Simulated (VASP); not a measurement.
Relaxed, unreconstructed slabs of AlN (wurtzite). All values below come from PBE GGA, VASP's PBE PAW potentials (set 64) (plane waves; VASP 6.6.1).

Slab and bulk use different k-meshes, so the surface energy is good to a few per cent at best.

Problem. How do the surface energies of the faces (100) [24 atoms] and (110) [24 atoms] compare, and can the two be ranked at this accuracy?

Solution. They are nearly equal: (100) [24 atoms] has 2.15 J/m² and (110) [24 atoms] 2.23 J/m². The difference is itself only a few per cent, so (100) comes out lower here, but the order isn't firm.

Runs of the series that failed, ran out of time, didn't relax or are held back are left out, and each face is given by its thickest slab.

The cell is a thin slab with vacuum, built from AlN (wurtzite).
